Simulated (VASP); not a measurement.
Given:

```
SrZn2Sb2
1.0
    4.51286     0.00000     0.00000
   -2.25643     3.90825     0.00000
    0.00000     0.00000     7.73990
Sr Zn Sb
1 2 2
Cartesian
  0.00000   0.00000   0.00000
  2.25643   1.30275   2.83396
  0.00000   2.60550   4.90594
  0.00000   2.60550   2.10548
  2.25643   1.30275   5.63442
```

These are PW91 GGA, VASP's PBE PAW potentials (set 64) (plane waves; VASP 6.6.1) values and carry that method's errors. Numerical set-up: 400 eV cut-off, 7×7×4 Γ-centred mesh, first-order Methfessel-Paxton smearing of 0.10 eV, potentials Sr_sv Zn Sb.

Which forces act on the atoms, in eV/Å?

```json
[
 {"atom": "Sr1", "Fx": "0.000", "Fy": "0.000", "Fz": "0.000"},
 {"atom": "Zn2", "Fx": "0.000", "Fy": "0.000", "Fz": "-0.020"},
 {"atom": "Zn3", "Fx": "0.000", "Fy": "0.000", "Fz": "0.020"},
 {"atom": "Sb4", "Fx": "0.000", "Fy": "0.000", "Fz": "-0.114"},
 {"atom": "Sb5", "Fx": "0.000", "Fy": "0.000", "Fz": "0.114"}
]
```

Give the stress tensor in GPa (positive for a compressed cell).

```
1.27  0.00  0.00
0.00  1.27  0.00
0.00  0.00  0.62
```
The pressure is its mean diagonal, 1.06 GPa.

The structure comes from a computed database's SrZn2Sb2 entry (P-3m1); how it stands against other phases isn't given here. The cell was not relaxed at this level. The run is one of a series of settings (GGA = 91 against the base run), some of them coarse on purpose.
